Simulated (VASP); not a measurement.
OSZICAR of a VASP run on GaSb (zinc blende):

### OSZICAR
```
       N       E                     dE             d eps       ncg     rms          rms(c)
DAV:   1     0.179749929795E+02    0.17975E+02   -0.31192E+03   560   0.774E+02
DAV:   2    -0.688798258832E+01   -0.24863E+02   -0.24376E+02   768   0.914E+01
DAV:   3    -0.743073166908E+01   -0.54275E+00   -0.54270E+00   720   0.169E+01
DAV:   4    -0.743341105994E+01   -0.26794E-02   -0.26794E-02   800   0.146E+00
DAV:   5    -0.743341775828E+01   -0.66983E-05   -0.66985E-05   744   0.674E-02    0.350E+00
DAV:   6    -0.739362796412E+01    0.39790E-01   -0.35376E-02   616   0.112E+00    0.213E+00
DAV:   7    -0.737676104458E+01    0.16867E-01   -0.49541E-02   624   0.149E+00    0.200E-01
DAV:   8    -0.737750743783E+01   -0.74639E-03   -0.36598E-03   624   0.357E-01    0.880E-02
DAV:   9    -0.737788793429E+01   -0.38050E-03   -0.61694E-04   704   0.170E-01    0.400E-02
DAV:  10    -0.737788418205E+01    0.37522E-05   -0.20773E-05   728   0.250E-02    0.230E-02
DAV:  11    -0.737789452756E+01   -0.10346E-04   -0.25919E-05   656   0.339E-02    0.397E-03
DAV:  12    -0.737789509844E+01   -0.57088E-06   -0.29118E-07   600   0.359E-03
   1 F= -.73778951E+01 E0= -.73778919E+01  d E =-.737790E+01
```

### Question
Which electronic solver shows in the log?

### Answer
It is blocked Davidson (ALGO = Normal, or the opening steps of other solvers). The INCAR had ALGO = Normal.

### Question
Can the final energy be trusted as converged?

### Answer
Self-consistency was reached. It stopped with EDIFF = 1E-6, NELM = 100, NSW = 60 and EDIFFG = -0.01 after 1 ionic step (PBE GGA, plane waves, VASP's PBE PAW potentials (set 64)).

The compound is GaSb in the zinc blende structure. It was relaxed first, which changed the volume by +6 %. The start is the result of an earlier pass.
